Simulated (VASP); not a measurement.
# H on W(110): binding against coverage, part 10 of 10

Aim: adsorption energy and work function of H on W(110) from low coverage to a full layer.

VASP 6.6.1, plane waves and PAW; the level of theory is named at each step.

So far. Step 22 (The vacuum level with the adsorbate, coverage 2/9 …): The vacuum level lies 4.77 eV above the Fermi level at the upper face; the two faces differ by 0.06 eV, the step that the slab's dipole of -0.020 e·Å makes. Step 23 (Relaxing the adsorbate, coverage 3/9, k-mesh 4×4×1): The run ended after 13 ionic steps, 0.566 eV below its first step, once the forces on the free atoms met EDIFFG = -0.03.

## Step 24: The vacuum level with the adsorbate, coverage 3/9, k-mesh 4×4×1

Level of this step: PBE; plane waves and PAW (W, H) (VASP).

Input file INCAR:

```
SYSTEM = HW9
PREC = Normal
ENCUT = 320
EDIFF = 1E-06
NELM = 120
ISMEAR = 1
SIGMA = 0.15
LREAL = Auto
ALGO = Fast
GGA = PE
NBANDS = 104
LASPH = .TRUE.
LORBIT = 11
LWAVE = .FALSE.
LCHARG = .FALSE.
KPAR = 4
NCORE = 2
IDIPOL = 3
LDIPOL = .TRUE.
DIPOL = 0.5 0.5 0.513
LVHAR = .TRUE.
LVACPOTAV = .TRUE.
```

Input file POSCAR:

```
HW9
1.0
    9.5161849146      0.0000000000      0.0000000000
    4.7580924573      6.7289588841      0.0000000000
    0.0000000000      0.0000000000     19.4859725894
W H
27 3
Selective dynamics
Direct
    0.0000000000      0.0000000000      0.3848922600  F F F
    0.3333333300      0.0000000000      0.3848922600  F F F
    0.6666666700      0.0000000000      0.3848922600  F F F
    0.0000000000      0.3333333300      0.3848922600  F F F
    0.3333333300      0.3333333300      0.3848922600  F F F
    0.6666666700      0.3333333300      0.3848922600  F F F
    0.0000000000      0.6666666700      0.3848922600  F F F
    0.3333333300      0.6666666700      0.3848922600  F F F
    0.6666666700      0.6666666700      0.3848922600  F F F
    0.8333541848      0.3324734545      0.4963017162  T T T
    0.1675056908      0.3324734545      0.4963017162  T T T
    0.5006433720      0.3320465859      0.4963217691  T T T
    0.8339767020      0.6653799259      0.4963217691  T T T
    0.1666875248      0.6658067945      0.4963017162  T T T
    0.5008390208      0.6658067945      0.4963017162  T T T
    0.8341723508      0.9991401245      0.4963017162  T T T
    0.1673100420      0.9987132559      0.4963217691  T T T
    0.5000208548      0.9991401245      0.4963017162  T T T
    0.0006551463      0.9962852597      0.6088064926  T T T
    0.3363929240      0.9962852597      0.6088064926  T T T
    0.6684599791      0.9964133819      0.6079106860  T T T
    0.0017933091      0.3297467119      0.6079106860  T T T
    0.3339884763      0.3296185897      0.6088064926  T T T
    0.6697262640      0.3296185897      0.6088064926  T T T
    0.0030595940      0.6629519297      0.6088064926  T T T
    0.3351266391      0.6630800519      0.6079106860  T T T
    0.6673218163      0.6629519297      0.6088064926  T T T
    0.1192115723      0.0949101854      0.6638533749  T T T
    0.4525449023      0.4282435254      0.6638533749  T T T
    0.7858782423      0.7615768554      0.6638533749  T T T
```

Input file KPOINTS:

```
Automatic mesh
0
Gamma
4 4 1
0 0 0
```

The projector-augmented-wave data sets are W and H (PBE family, release 64).

The run is started by

```
> mpirun -np 8 vasp_std
```

Log:

```text
[... set-up lines as in an earlier step ...]
 entering main loop
       N       E                     dE             d eps       ncg     rms          rms(c)
DAV:   1     0.689121253881E+03    0.68912E+03   -0.46474E+04  1456   0.849E+02
DAV:   2    -0.240769844788E+03   -0.92989E+03   -0.88960E+03  2088   0.215E+02
DAV:   3    -0.349483705113E+03   -0.10871E+03   -0.10478E+03  1744   0.754E+01
DAV:   4    -0.358584143369E+03   -0.91004E+01   -0.89047E+01  2440   0.184E+01
[...]
RMM:  32    -0.337053161439E+03   -0.12510E-05   -0.67839E-07   955   0.208E-03    0.496E-03
RMM:  33    -0.337053160961E+03    0.47784E-06   -0.10280E-05  1695   0.516E-03    0.115E-03
RMM:  34    -0.337053161281E+03   -0.31975E-06   -0.51692E-07   935   0.180E-03
 [... a notice as in an earlier step ...]

   1 F= -.33705316E+03 E0= -.33706150E+03  d E =0.250023E-01
```

Run time: 73 s. Hardware: 8 MPI ranks of Intel Xeon 6975P-C (Granite Rapids), shared host; peak memory 2.9 GiB.

OUTCAR, selected parts (step 24):

```text
  Total      -42.3457984    -27.6213872     -2.1097873      0.0000000      0.4788592      0.0000000
  in kB      -54.3735981    -35.4669003     -2.7090463      0.0000000      0.6148732      0.0000000
  external PRESSURE =     -30.8498482 kB  Pullay stress =       0.0000000 kB

 POSITION                                       TOTAL-FORCE (eV/Angst)
 -----------------------------------------------------------------------------------
      0.00000      0.00000      7.50000         0.014609     -0.034326     -0.044927
      3.17206      0.00000      7.50000        -0.014609     -0.034326     -0.044927
      6.34412      0.00000      7.50000        -0.000000      0.010787      0.095106
      1.58603      2.24299      7.50000        -0.000000      0.010787      0.095106
      4.75809      2.24299      7.50000         0.014609     -0.034326     -0.044927
      7.93015      2.24299      7.50000        -0.014609     -0.034326     -0.044927
      3.17206      4.48597      7.50000        -0.014609     -0.034326     -0.044927
      6.34412      4.48597      7.50000        -0.000000      0.010787      0.095106
      9.51618      4.48597      7.50000         0.014609     -0.034326     -0.044927
      9.51229      2.23720      9.67092        -0.001113      0.005357     -0.011134
      3.17595      2.23720      9.67092         0.001113      0.005357     -0.011134
      6.34412      2.23433      9.67131        -0.000000      0.026686     -0.001521
     11.10222      4.47731      9.67131        -0.000000      0.026686     -0.001521
      4.75420      4.48019      9.67092        -0.001113      0.005357     -0.011134
[...]
-----------------------------------------------------------------------------------
    total drift:                                0.000035     -0.017901     -0.027369

  FREE ENERGIE OF THE ION-ELECTRON SYSTEM (eV)
  ---------------------------------------------------
  free  energy   TOTEN  =      -337.0531612810 eV

  energy  without entropy=     -337.0781635908  energy(sigma->0) =     -337.06149538

[... 2 parts as in an earlier step ...]

[... 1 further part left out ...]
[key lines of the parts left out:]
E-fermi :  -0.3185
```

At the end the adsorbate's closest contact with the slab is H-W at 1.92 Å, 1.58 Å to the side of the slab's atom, and its lowest atom lies 1.07 Å above the highest atom of the slab.

The vacuum level lies 4.69 eV above the Fermi level at the upper face; the two faces differ by 0.09 eV, the step that the slab's dipole of -0.031 e·Å makes.

VASP counts the dipole in electrons times Å, so a positive number points the physical dipole along −c.

The program found no field-free point at its default tolerance, but its printed level agrees with the flat part of the planar average.

## Step 25: All coverages together

This step: adsorption over the coverage, PBE; plane waves and PAW (VASP 6.6.1).

No new run; the numbers come from the runs before.

Four layers in the 1 x 1 and 2 x 2 cells, three in the 3 x 3 cell. Coverage series, by row:

| coverage (ML) | as a fraction | adsorption energy an adsorbate (eV) | change of the work function (eV) | height over the mean of the top layer (Å) | largest sideways move of an adsorbate, within the symmetry kept (Å) |
| --- | --- | --- | --- | --- | --- |
| 0.1111 | 1/9 | -0.8159 | -0.0446 | 1.083 | 0.08 |
| 0.2222 | 2/9 | -0.8096 | -0.1012 | 1.081 | 0.09 |
| 0.25 | 1/4 | -0.8066 | -0.0714 | 1.072 | 0.08 |
| 0.3333 | 3/9 | -0.7952 | -0.1735 | 1.078 | 0.08 |
| 0.5 | 2/4 | -0.7802 | -0.2101 | 1.091 | 0.1 |
| 0.75 | 3/4 | -0.7832 | -0.2578 | 1.11 | 0.1 |
| 1 | 1/1 | -0.7588 | -0.4046 | 1.109 | 0.07 |

Each energy is the slab with adsorbates less the clean slab of the same cell, divided by their number, less -3.367 eV for half of H2.

## Step 26: Outcome

- coverage 1/9: -0.82 eV
- coverage 2/9: -0.81 eV
- coverage 1/4: -0.81 eV
- coverage 3/9: -0.80 eV
- coverage 2/4: -0.78 eV
- coverage 3/4: -0.78 eV
- coverage 1/1: -0.76 eV

What this shows: For H on the hollow site of W(110) the adsorption energy is -0.82 eV an adsorbate at a coverage of 1/9 and -0.76 eV at 1/1, against half of H2. The work function changes by -0.04 eV at 1/9, -0.10 eV at 2/9, -0.07 eV at 1/4, -0.17 eV at 3/9, -0.21 eV at 2/4, -0.26 eV at 3/4 and -0.40 eV at 1/1. The bare lower face drifts too, by up to 0.09 eV, a thin-slab error in these numbers. One arrangement was run at each coverage. The cells differ in sampling or projectors, and the largest has one layer fewer, which can shift the rows of one cell against another.

[Lines on the potential files, build, host, timing and source positions are cut from VASP's logs without a mark.]

[Logs are printed without paths, hosts, clocks, repeated set-up lines and the standing remarks that a program may print on its own settings, such as how far it seeks lower states.]

[Hosts, paths, dates, database ids (printed as entryN), source tags and the programs' standing remarks are cut or masked in the printed files.]

[Runs that stopped without an error message from VASP are left out.]

[In band tables of VASP the shares of atoms and orbitals are scaled to a sum of 1 inside the atoms' spheres.]
